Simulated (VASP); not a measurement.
Cost and result of VASP (PAW) for the lattice constant a of LiCl (rock salt). Static lattice. The cost counts the five points of the equation of state, all on the same mesh and cut-off. With PBE it took about 50 core-seconds. The timings are rough (shared machines, no repeats); factors under 2 mean little.

```csv
level,k-mesh,cut-off (eV),lattice constant a (Å),cost over PBE
PBE-D3 (zero damping),9×9×9,520,5.083,within a factor of 2
PW91,9×9×9,520,5.147,within a factor of 2
PBEsol,9×9×9,520,5.066,within a factor of 2
PBE,9×9×9,520,5.150,reference
optB86b-vdW,9×9×9,520,5.099,about 2 times
vdW-DF2,9×9×9,520,5.199,about 2 times
MS2,9×9×9,520,5.071,about 5 times
TPSS,9×9×9,520,5.099,(withheld)
```

**Question.** Fill in the missing entries.

**Answer.** 
- TPSS, cost over PBE: about 9 times

Not all levels that were run are shown.

The compound is LiCl in the rock salt structure.
